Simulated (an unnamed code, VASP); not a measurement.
One calculation of AsIr, two programs

The input POSCAR:

```
AsIr
1.0
    3.0825710000      0.0000000000      0.0000000000
    0.0000000000      3.0825710000      0.0000000000
    0.0000000000      0.0000000000      3.0825710000
Ir As
1 1
Direct
    0.5000000000      0.5000000000      0.5000000000
    0.0000000000      0.0000000000      0.0000000000
```

File INCAR.step1:

```
SYSTEM = AsIr
ALGO = Normal ; EDIFF = 1E-4
ENCUT = 520 ; GGA = PE
ISMEAR = 1 ; LASPH = .TRUE.
LCHARG = .FALSE. ; LREAL = .FALSE.
LWAVE = .TRUE. ; NBANDS = 14
NELM = 100 ; PREC = Accurate
SIGMA = 0.134
```

INCAR.step2

```
SYSTEM = AsIr
ALGO = Normal ; EDIFF = 1E-6
ENCUT = 520 ; ISIF = 2
ISMEAR = 1 ; ISTART = 1
LASPH = .TRUE. ; LCHARG = .FALSE.
LMIXTAU = .TRUE. ; LREAL = .FALSE.
LWAVE = .FALSE. ; METAGGA = R2SCAN
NBANDS = 14 ; NELM = 100
PREC = Accurate ; SIGMA = 0.134
```

KPOINTS

```
k-points
0
G
  11 11 11
  0 0 0
```

Input for the unnamed code:

```yaml
crystal:
  lattice:
    - [3.082571, 0.0, 0.0]
    - [0.0, 3.082571, 0.0]
    - [0.0, 0.0, 3.082571]
  atoms:
    - { symbol: Ir, position: [0.5, 0.5, 0.5] }
    - { symbol: As, position: [0.0, 0.0, 0.0] }
  symmetry: { tolerance: 0.0003 }
kpoints:
  mp_grid: { grid: [11, 11, 11], shift: [0, 0, 0] }
  band_path:
    path:
      - [0.0, 0.0, 0.0]
      - [0.0, 0.5, 0.0]
      - [0.5, 0.5, 0.0]
      - [0.0, 0.0, 0.0]
      - [0.5, 0.5, 0.5]
      - [0.0, 0.5, 0.0]
      - [0.5, 0.5, 0.5]
      - [0.5, 0.5, 0.0]
    npoints: 8
magnetization:
  spin_polarized: false
scf:
  occupations: { method: cold, width: 0.134 }
  lower_state_search: "off"
  max_iter: 200
hamiltonian:
  pseudopotentials: { kind: paw }
  xc: r2scan
basis:
  ecutwfc: 500
  fft_grid_basis: typed
output:
  forces: true
  stress: true
  eigenvalues: true
  bader: true
  populations: true
  elf: true
  write_potential: true
  volumetric_format: npy
  dos:
    e_range: [-12, 8]
    de: 0.05
    projected: { site_lists: { As: [As], Ir: [Ir] } }
checkpoint:
  read: saved_state
```

The cell was built by a generator and needn't be a form met in nature.

Alike in both runs: task single point; functional r2SCAN; k mesh 11 × 11 × 11; no spin polarisation.

|  | VASP | unnamed code |
| --- | --- | --- |
| version | VASP 6.6.1 | unnamed code |
| potentials or method | VASP PAW PBE potentials, release 64 (Ir, As) | PAW plane waves |
| plane-wave cutoff (eV) | 520 | 500 |
| occupations | methfessel-paxton of order 1, width 0.134 eV | cold, width 0.134 eV |
| valence electrons in the cell | 14 | 32 |

The unnamed code gave:

- pressure (GPa): 8.3

**Question.** What did VASP give for the same quantities?

**Answer.** Pressure (GPa): 9.3.

The two sets of potentials don't hold the same shells in valence.

Caveats: the PAW data sets were made with another functional, which shifts forces and pressure a little (VASP). The runs have no spin-orbit coupling, so splittings on Ir are missing.
